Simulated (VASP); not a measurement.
All values below come from PBE GGA, VASP's PBE PAW potentials (set 64) (plane waves; VASP 6.6.1).

Input for VASP

File KPOINTS:
```
k-points along high-symmetry lines
30
Line-mode
Reciprocal
  0.000000   0.000000   0.000000 ! GAMMA
  0.500000   0.000000   0.000000 ! M

  0.500000   0.000000   0.000000 ! M
  0.333333   0.333333   0.000000 ! K

  0.333333   0.333333   0.000000 ! K
  0.000000   0.000000   0.000000 ! GAMMA
```

### INCAR
```
! general
SYSTEM  = InSe
PREC    = Accurate
ENCUT   = 400   ! plane-wave cut-off (eV)
LREAL   = .FALSE.
LASPH   = .TRUE.
ICHARG  = 11

! electronic loop
EDIFF   = 1E-6   ! SCF stop (eV)
NELM    = 100
ALGO    = Normal   ! blocked Davidson
LMAXMIX = 4

! smearing
ISMEAR  = 0   ! Gaussian
SIGMA   = 0.05

! functional
GGA     = PE

! output
LWAVE   = .FALSE.
LCHARG  = .FALSE.
```

File POSCAR:
```
InSe
1
    4.0855696906    -0.0000000000     0.0000000000
   -2.0427848453     3.5382071118    -0.0000000000
    0.0000000000    -0.0000000000    22.8114149620
In Se
2 2
Direct
  0.6666670000   0.3333330000   0.4381059066
  0.6666670000   0.3333330000   0.5618940934
  0.3333330000   0.6666670000   0.3820621408
  0.3333330000   0.6666670000   0.6179378592
```

POTCAR, in this order: In_d Se (PBE.64 set). Program: vasp_std. Read from the step before: CHGCAR.

What will the output report for the number of irreducible k-points (NKPTS), largest plane-wave count, number of space-group operations, FFT grid (NGX, NGY, NGZ)?

The number of irreducible k-points (NKPTS) is 90 and the largest plane-wave count comes out as 6045. The number of space-group operations is 12 and the FFT grid (NGX, NGY, NGZ) is 28 × 28 × 150.

The cell is a sheet with vacuum, built from a generated structure.
